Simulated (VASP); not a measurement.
VASP runs on ReS (a trial cell in the rocksalt structure, space group Fm-3m) share one base input (PBE GGA, plane waves, VASP's PBE PAW potentials (set 64)) and change the settings named in each case.

### POSCAR
```
ReS
1.0
  0.0000000000   2.4911560000   2.4911560000
  2.4911560000   0.0000000000   2.4911560000
  2.4911560000   2.4911560000   0.0000000000
S Re
1 1
Direct
  0.0000000000   0.0000000000   0.0000000000
  0.5000000000   0.5000000000   0.5000000000
```

KPOINTS:
```
kpoints
0
G
 8 8 8
0 0 0
```

**INCAR**
```
! general
SYSTEM  = ReS
PREC    = Accurate
ENCUT   = 400   ! plane-wave cut-off (eV)
LREAL   = .False.   ! projection in real space or not
LASPH   = .True.   ! aspherical one-centre terms

! electronic loop
EDIFF   = 1E-6
NELM    = 100   ! most electronic steps
ALGO    = Normal   ! blocked Davidson
LMAXMIX = 6   ! l cut-off of mixed one-centre charges

! smearing
ISMEAR  = 0
SIGMA   = 0.05   ! width (eV)

! functional
GGA     = PE

! ions
ISIF    = 2   ! forces and stress, cell fixed

! output
LWAVE   = .False.
LCHARG  = .False.
```

POTCAR, in this order: S Re (PBE.64 set). Program: vasp_std.

```json
[
 {"change": "base run", "E(σ→0) (eV/atom)": "-7.2379", "pressure (GPa)": "-5.69", "−TS (eV)": "-0.0076", "electronic steps": "12"},
 {"change": "AMIX = 0.05, BMIX = 0.0001, IMIX = 1", "E(σ→0) (eV/atom)": "-7.2379", "pressure (GPa)": "-5.96", "−TS (eV)": "-0.0076", "electronic steps": "77"},
 {"change": "AMIX = 0.1, BMIX = 3.0, IMIX = 1", "E(σ→0) (eV/atom)": "-7.2379", "pressure (GPa)": "-6.30", "−TS (eV)": "-0.0077", "electronic steps": "46"},
 {"change": "AMIX = 0.1, BMIX = 1.0, IMIX = 4", "E(σ→0) (eV/atom)": "-7.2379", "pressure (GPa)": "-5.69", "−TS (eV)": "-0.0076", "electronic steps": "15"},
 {"change": "AMIX = 1.0, BMIX = 0.0001, IMIX = 1 (not converged)", "E(σ→0) (eV/atom)": "-135.6546", "pressure (GPa)": "1355.82", "−TS (eV)": "-0.0029", "electronic steps": "100"},
 {"change": "AMIX = 0.05, BMIX = 1.0, IMIX = 4", "E(σ→0) (eV/atom)": "-7.2379", "pressure (GPa)": "-5.79", "−TS (eV)": "-0.0076", "electronic steps": "17"}
]
```
 Unless said otherwise, spin-orbit coupling is left out, though it shifts the bands of the heavy elements here.

Left out are runs that ran out of time, are held back, or changed the cell or the kind of run, fixed moments of cells without a moment, rows past the twelfth, gaps on odd meshes, pressures of charged cells and columns that move by less than the noise.

The structure was generated: ReS was put into the rocksalt type (Fm-3m), which need not be its known phase. The cell was not relaxed at this level. Mixing settings do not change the self-consistent solution itself: the spread in pressure among the converged runs, at equal energy, is leftover error, since the loop stops on small energy changes (EDIFF) while the density under slow mixing is not yet fully self-consistent. The electron count is odd and the run is not spin-polarised, which forces a metal.
